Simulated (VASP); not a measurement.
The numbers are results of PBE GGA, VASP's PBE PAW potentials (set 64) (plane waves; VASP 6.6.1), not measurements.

VASP input:

File POSCAR:
```
MnSb
1
    2.1063000000    -3.6482190000     0.0000000000
    2.1063000000     3.6482190000     0.0000000000
    0.0000000000     0.0000000000     5.9058000000
Mn Sb
2 2
Direct
  0.0000000000   0.0000000000   0.5000000000
  0.0000000000   0.0000000000   0.0000000000
  0.3333330000   0.6666670000   0.2500000000
  0.6666670000   0.3333330000   0.7500000000
```

File KPOINTS:
```
Automatic mesh
0
G
  8 8 5
0 0 0
```

INCAR:
```
SYSTEM = MnSb
PREC = Accurate; ENCUT = 400; LREAL = .FALSE.
LASPH = .TRUE.
EDIFF = 1E-6; NELM = 100; ALGO = Normal
LMAXMIX = 4
ISMEAR = 1; SIGMA = 0.1
GGA = PE
ISPIN = 1
ISIF = 2
LWAVE = .FALSE.; LCHARG = .FALSE.; LORBIT = 10
```

POTCAR, in this order: Mn_pv Sb (PBE.64 set). Program: vasp_std.

**Question.** What will the output report for the number of irreducible k-points (NKPTS), number of bands (NBANDS), largest plane-wave count, number of space-group operations, FFT grid (NGX, NGY, NGZ)?

**Answer.** 
```
Property                                       Value
--------------------------------------  ------------
number of irreducible k-points (NKPTS)            30
number of bands (NBANDS)                          22
largest plane-wave count                        1663
number of space-group operations                  24
FFT grid (NGX, NGY, NGZ)                28 × 28 × 40
```

The compound is MnSb in the NiAs type structure. The cell was not relaxed at this level. The run is one of a series of settings (ISPIN = 1, the spin start removed against the base run), some of them coarse on purpose. The run is not spin-polarised, so no magnetic state was tried.
